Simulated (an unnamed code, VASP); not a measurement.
# InS in two plane-wave programs

Aim: how closely do two programs agree when they are given the same cell, functional and k mesh? The cell is taken from a series of runs on this material, whose earlier steps may have relaxed, scaled, displaced or heated it; both programs get it as it stands.

Main program and level: unnamed code; plane waves, with VASP 6.6.1 beside it; PBEsol.

### Step 1. Starting point

The cell holds 4 atoms: 2 In and 2 S. Its edges and angles: a = 4.036 Å, b = 3.893 Å, c = 33.700 Å, α = 90.0°, β = 90.0°, γ = 121.2°. Vacuum lies along c.

Structure file:

```xyz
4
Lattice="4.0364 0.0000 0.0000 -2.0182 3.3292 0.0000 0.0000 0.0000 33.7000" Properties=species:S:1:pos:R:3
In    0.0000    2.2001   12.3914
In    0.0000    2.2001    9.6086
S     2.0182    1.1291   13.5217
S     2.0182    1.1291    8.4783
```

### Step 2. VASP: zone-centre phonons, PBEsol, pair 1

Second derivatives magnify differences that forces hide, and they need a tight electronic threshold.

Lines of VASP's logs that name or quote its potential files are left out.

The input, INCAR:

```
SYSTEM = InS
PREC = Accurate
ENCUT = 500
EDIFF = 1E-08
NELM = 120
ISMEAR = 0
SIGMA = 0.01
LREAL = .FALSE.
ALGO = Normal
GGA = PS
NBANDS = 25
LORBIT = 11
LWAVE = .FALSE.
LCHARG = .FALSE.
ISIF = 2
IBRION = 8
LASPH = .TRUE.
GGA_COMPAT = .FALSE.
EFERMI = MIDGAP
NELMDL = -8
KPAR = 2
```

The input, POSCAR:

```
InS
1.0
    4.0364112295      0.0000000000      0.0000000000
   -2.0182056148      3.3291758713      0.0000000000
    0.0000000000      0.0000000000     33.7000000000
In S
2 2
Direct
    0.3304249952      0.6608499903      0.3676987681
    0.3304249952      0.6608499903      0.2851202230
    0.6695750049      0.3391500097      0.4012366693
    0.6695750049      0.3391500097      0.2515823218
```

The input, KPOINTS:

```
Automatic mesh
0
Gamma
9 9 1
0 0 0
```

Potentials, in the order of the species: In_d and S (PBE family, release 64).

On the command line:

```bash
$ mpirun -np 2 vasp_std
```

Numbers of over 12 decimals in the logs are rounded to 6 here.

Output:

```text
[banner, memory and clock lines left out]
running    2 mpi-ranks, on    1 nodes
 distrk:  each k-point on    1 cores,    2 groups
 distr:  one band on    1 cores,    1 groups

 POSCAR found type information on POSCAR InS
 POSCAR found :  2 types and       4 ions
|                                                                             |
|               ----> ADVICE to this user running VASP <----                  |
|                                                                             |
|     You enforced a specific xc type in the INCAR file but a different       |
|     [... a line on the potential file left out ...]
|     I HOPE YOU KNOW WHAT YOU ARE DOING!                                     |
|                                                                             |

 LDA part: xc-table for (Slater+PW92), standard interpolation
 POSCAR, INCAR and KPOINTS ok, starting setup
 FFT: planning ... GRIDC
 FFT: planning ... GRID_SOFT
 FFT: planning ... GRID
 WAVECAR not read
 entering main loop
       N       E                     dE             d eps       ncg     rms          rms(c)
DAV:   1     0.305820013073E+03    0.30582E+03   -0.14676E+04  1378   0.113E+03
DAV:   2     0.208977409937E+02   -0.28492E+03   -0.28049E+03  1500   0.291E+02
DAV:   3    -0.164299294677E+02   -0.37328E+02   -0.37095E+02  1734   0.128E+02
DAV:   4    -0.174567991554E+02   -0.10269E+01   -0.10255E+01  1544   0.273E+01
DAV:   5    -0.174964431697E+02   -0.39644E-01   -0.39638E-01  1964   0.481E+00
DAV:   6    -0.174974918539E+02   -0.10487E-02   -0.10487E-02  1848   0.676E-01
DAV:   7    -0.174975117337E+02   -0.19880E-04   -0.19880E-04  2019   0.100E-01
DAV:   8    -0.174975124647E+02   -0.73103E-06   -0.73095E-06  1954   0.179E-02    0.870E+00
DAV:   9    -0.167644219804E+02    0.73309E+00   -0.17082E+00  1687   0.213E+01    0.575E+00
DAV:  10    -0.167493461350E+02    0.15076E-01   -0.72754E-01  1825   0.622E+00    0.130E+00
DAV:  11    -0.167375613020E+02    0.11785E-01   -0.93933E-02  1916   0.357E+00    0.113E+00
DAV:  12    -0.167380720251E+02   -0.51072E-03   -0.98317E-03  1430   0.530E-01    0.309E-01
DAV:  13    -0.167379390812E+02    0.13294E-03   -0.15506E-03  1984   0.418E-01    0.211E-01
DAV:  14    -0.167379986341E+02   -0.59553E-04   -0.58419E-04  1685   0.199E-01    0.457E-02
[...]
DAV:  25    -0.167382264561E+02   -0.98355E-06   -0.18140E-08  1135   0.887E-04    0.373E-04
DAV:  26    -0.167382274554E+02   -0.99929E-06   -0.14680E-08  1049   0.407E-04    0.384E-04
DAV:  27    -0.167382277564E+02   -0.30094E-06   -0.15177E-09  1142   0.201E-04    0.144E-04
DAV:  28    -0.167382281814E+02   -0.42506E-06   -0.52961E-09  1051   0.325E-04    0.929E-05
DAV:  29    -0.167382283789E+02   -0.19750E-06   -0.18609E-09  1128   0.216E-04    0.687E-05
DAV:  30    -0.167382284148E+02   -0.35898E-07    0.10058E-10  1065   0.942E-05    0.577E-05
DAV:  31    -0.167382284582E+02   -0.43357E-07    0.19311E-11  1002   0.831E-05    0.165E-05
DAV:  32    -0.167382284643E+02   -0.61000E-08    0.31849E-10   934   0.463E-05
   1 F= -.16738228E+02 E0= -.16738228E+02  d E =0.000000E+00
 Linear response reoptimize wavefunctions to high precision
DAV:   1    -0.167382284683E+02   -0.40582E-08    0.35672E-10   923   0.362E-05
DAV:   2    -0.167382284683E+02    0.47294E-10    0.37451E-10   789   0.165E-05
 Linear response DOF=           6
 Linear response progress:
  Degree of freedom:   1/  6
       N       E                     dE             d eps       ncg     rms          rms(c)
RMM:   1    -0.231313547520E+00   -0.23131E+00   -0.87835E-02  2935   0.444E+00
RMM:   2    -0.233279004891E+00   -0.19655E-02   -0.18906E-02  3286   0.106E+00    0.117E-01
RMM:   3    -0.233359147465E+00   -0.80143E-04   -0.25257E-03  3724   0.345E-01    0.526E-02
RMM:   4    -0.233229442691E+00    0.12970E-03   -0.23591E-04  3808   0.122E-01    0.347E-02
RMM:   5    -0.233201224039E+00    0.28219E-04   -0.31562E-05  3858   0.460E-02    0.403E-03
[...]
RMM:   7    -0.233201045559E+00   -0.22156E-05    0.73350E-07  4062   0.698E-03    0.181E-03
RMM:   8    -0.233202984432E+00   -0.19389E-05    0.36848E-06  3940   0.317E-03    0.493E-04
RMM:   9    -0.233202505226E+00    0.47921E-06    0.14055E-06  4105   0.151E-03    0.447E-04
RMM:  10    -0.233202309557E+00    0.19567E-06    0.94481E-07  4097   0.782E-04    0.173E-04
RMM:  11    -0.233202338787E+00   -0.29230E-07    0.52187E-07  4219   0.429E-04    0.101E-04
RMM:  12    -0.233202185592E+00    0.15319E-06    0.17598E-07  4146   0.241E-04    0.501E-05
RMM:  13    -0.233202196105E+00   -0.10513E-07    0.18369E-07  4277   0.142E-04    0.472E-05
RMM:  14    -0.233202192238E+00    0.38665E-08    0.12351E-07  3990   0.872E-05    0.465E-05
RMM:  15    -0.233202211952E+00   -0.19714E-07    0.73877E-08  3673   0.556E-05    0.607E-05
RMM:  16    -0.233202135826E+00    0.76126E-07    0.43276E-08  3804   0.418E-05    0.811E-06
RMM:  17    -0.233202138767E+00   -0.29412E-08    0.37272E-08  4135   0.285E-05    0.861E-06
 first order change of Fermi-energy  -0.13343E-03
 force on displaced ion       1 direction 1 :  -5.139   0.019  -0.003
 Linear response progress:
  Degree of freedom:   2/  6
       N       E                     dE             d eps       ncg     rms          rms(c)
RMM:   1    -0.230493226180E+00   -0.23049E+00   -0.80094E-02  1793   0.447E+00
[...]
RMM:   8    -0.253789333206E+00   -0.74710E-05   -0.45748E-06  2381   0.543E-03    0.235E-03
RMM:   9    -0.253788971806E+00    0.36140E-06   -0.32660E-06  2472   0.224E-03    0.196E-03
RMM:  10    -0.253788582764E+00    0.38904E-06   -0.11000E-07  2601   0.971E-04    0.244E-03
RMM:  11    -0.253787508098E+00    0.10747E-05   -0.52847E-07  2118   0.752E-04    0.203E-03
RMM:  12    -0.253786910870E+00    0.59723E-06   -0.42704E-07  2420   0.523E-04    0.177E-03
RMM:  13    -0.253786987950E+00   -0.77080E-07   -0.59471E-07  2345   0.264E-04    0.154E-03
RMM:  14    -0.253786583818E+00    0.40413E-06   -0.37146E-08  2195   0.249E-04    0.134E-03
RMM:  15    -0.253786714059E+00   -0.13024E-06    0.12522E-07  2411   0.184E-04    0.111E-03
RMM:  16    -0.253786812689E+00   -0.98630E-07   -0.75213E-08  2463   0.131E-04    0.963E-04
RMM:  17    -0.253786752434E+00    0.60255E-07    0.11895E-08  2388   0.565E-05    0.929E-04
RMM:  18    -0.253786750947E+00    0.14864E-08    0.10331E-08  2194   0.567E-05    0.819E-04
 first order change of Fermi-energy   0.54899E+00
 force on displaced ion       1 direction 3 :   0.000  -0.299 -11.185
 Linear response progress:
  Degree of freedom:   4/  6
       N       E                     dE             d eps       ncg     rms          rms(c)
RMM:   1    -0.107548204103E+00   -0.10755E+00    0.95749E-03  4292   0.188E+00
RMM:   2    -0.102439995169E+00    0.51082E-02   -0.45313E-03  3300   0.651E-01    0.177E-01
RMM:   3    -0.103193161075E+00   -0.75317E-03   -0.14340E-03  3732   0.252E-01    0.611E-02
RMM:   4    -0.103449268110E+00   -0.25611E-03   -0.24065E-04  3711   0.952E-02    0.219E-02
RMM:   5    -0.103534622783E+00   -0.85355E-04   -0.26672E-05  3954   0.327E-02    0.102E-02
RMM:   6    -0.103528243974E+00    0.63788E-05   -0.21739E-06  3933   0.921E-03    0.430E-03
RMM:   7    -0.103532603670E+00   -0.43597E-05   -0.90131E-07  3871   0.359E-03    0.143E-03
RMM:   8    -0.103537778256E+00   -0.51746E-05    0.16232E-07  4006   0.140E-03    0.516E-04
RMM:   9    -0.103537646496E+00    0.13176E-06    0.18884E-06  4261   0.490E-04    0.268E-04
RMM:  10    -0.103536701475E+00    0.94502E-06   -0.34181E-07  3920   0.235E-04    0.100E-04
RMM:  11    -0.103536811368E+00   -0.10989E-06   -0.10844E-06  3996   0.102E-04    0.472E-05
RMM:  12    -0.103536783497E+00    0.27871E-07    0.57730E-08  4425   0.449E-05    0.840E-05
RMM:  13    -0.103536794045E+00   -0.10548E-07   -0.63656E-08  3824   0.304E-05    0.262E-05
RMM:  14    -0.103536797209E+00   -0.31636E-08   -0.16544E-08  4066   0.207E-05    0.210E-05
 first order change of Fermi-energy  -0.41835E-04
 force on displaced ion       3 direction 1 :  -5.373  -0.009   0.000
 Linear response progress:
  Degree of freedom:   5/  6
       N       E                     dE             d eps       ncg     rms          rms(c)
RMM:   1    -0.106928150688E+00   -0.10693E+00    0.42455E-03  2601   0.187E+00
RMM:   2    -0.101705681163E+00    0.52225E-02   -0.49696E-03  2049   0.659E-01    0.169E-01
RMM:   3    -0.102453130978E+00   -0.74745E-03   -0.13530E-03  2284   0.241E-01    0.593E-02
RMM:   4    -0.102701254086E+00   -0.24812E-03   -0.21635E-04  2273   0.923E-02    0.215E-02
RMM:   5    -0.102794970533E+00   -0.93716E-04   -0.25702E-05  2385   0.313E-02    0.959E-03
RMM:   6    -0.102786688103E+00    0.82824E-05   -0.31538E-06  2392   0.910E-03    0.420E-03
RMM:   7    -0.102789681071E+00   -0.29930E-05   -0.31255E-07  2351   0.339E-03    0.141E-03
RMM:   8    -0.102795402366E+00   -0.57213E-05    0.12587E-07  2348   0.145E-03    0.575E-04
RMM:   9    -0.102795517980E+00   -0.11561E-06    0.23629E-06  2609   0.493E-04    0.352E-04
RMM:  10    -0.102795126932E+00    0.39105E-06   -0.19805E-07  2500   0.187E-04    0.250E-04
RMM:  11    -0.102794675002E+00    0.45193E-06   -0.63969E-07  2179   0.118E-04    0.133E-04
RMM:  12    -0.102794552566E+00    0.12244E-06   -0.26190E-07  2248   0.697E-05    0.679E-05
RMM:  13    -0.102794558278E+00   -0.57126E-08   -0.22822E-07  2119   0.423E-05    0.465E-05
RMM:  14    -0.102794569122E+00   -0.10844E-07    0.32481E-08  2614   0.271E-05    0.263E-05
RMM:  15    -0.102794565332E+00    0.37900E-08   -0.10281E-09  2300   0.201E-05    0.451E-06
 first order change of Fermi-energy  -0.14760E-02
 force on displaced ion       3 direction 2 :   0.000  -5.564  -0.294
 Linear response progress:
  Degree of freedom:   6/  6
       N       E                     dE             d eps       ncg     rms          rms(c)
RMM:   1    -0.136917551761E+00   -0.13692E+00    0.28209E-02  2488   0.184E+00
RMM:   2    -0.134258506776E+00    0.26590E-02   -0.38513E-03  2025   0.591E-01    0.185E-01
RMM:   3    -0.134352789063E+00   -0.94282E-04   -0.13230E-03  2344   0.252E-01    0.621E-02
RMM:   4    -0.134385657369E+00   -0.32868E-04   -0.16519E-04  2337   0.764E-02    0.346E-02
RMM:   5    -0.134391593543E+00   -0.59362E-05   -0.71016E-05  2408   0.433E-02    0.128E-02
RMM:   6    -0.134360722668E+00    0.30871E-04   -0.49726E-06  2386   0.149E-02    0.713E-03
RMM:   7    -0.134350983811E+00    0.97389E-05   -0.59602E-07  2386   0.470E-03    0.445E-03
RMM:   8    -0.134354196442E+00   -0.32126E-05   -0.16153E-07  2256   0.185E-03    0.259E-03
RMM:   9    -0.134354532659E+00   -0.33622E-06    0.11101E-06  2410   0.205E-03    0.101E-03
RMM:  10    -0.134354022405E+00    0.51025E-06    0.89893E-07  2433   0.757E-04    0.708E-04
RMM:  11    -0.134353652021E+00    0.37038E-06   -0.18981E-07  2348   0.306E-04    0.663E-04
RMM:  12    -0.134353212584E+00    0.43944E-06   -0.24150E-07  2288   0.262E-04    0.146E-04
RMM:  13    -0.134353182075E+00    0.30509E-07   -0.74543E-08  2318   0.175E-04    0.312E-04
RMM:  14    -0.134353067734E+00    0.11434E-06    0.23406E-08  2437   0.198E-04    0.206E-04
RMM:  15    -0.134353202702E+00   -0.13497E-06    0.86215E-09  2396   0.118E-04    0.840E-05
RMM:  16    -0.134353290507E+00   -0.87805E-07    0.18296E-07  2431   0.858E-05    0.127E-04
RMM:  17    -0.134353312175E+00   -0.21668E-07    0.55888E-08  2425   0.544E-05    0.376E-05
RMM:  18    -0.134353354927E+00   -0.42752E-07    0.13289E-08  2398   0.489E-05    0.309E-05
RMM:  19    -0.134353379359E+00   -0.24432E-07    0.15698E-08  2429   0.373E-05    0.145E-05
RMM:  20    -0.134353389842E+00   -0.10483E-07    0.83255E-09  2424   0.322E-05    0.317E-06
RMM:  21    -0.134353397125E+00   -0.72825E-08    0.67524E-09  2240   0.292E-05    0.768E-06
 first order change of Fermi-energy  -0.62713E+00
 force on displaced ion       3 direction 3 :   0.000  -0.305  -6.448
 Linear response finished
```

(Part 1 of 3 ends here.)

[Lines on the potential files, build, host, timing and source positions are cut from VASP's logs without a mark.]

[Logs are printed without paths, hosts, clocks, repeated set-up lines and the standing remarks that a program may print on its own settings, such as how far it seeks lower states.]

[Hosts, paths, dates, database ids (printed as entryN), source tags and the programs' standing remarks are cut or masked in the printed files.]

[VASP runs that did not converge can be left out without a line of their own.]
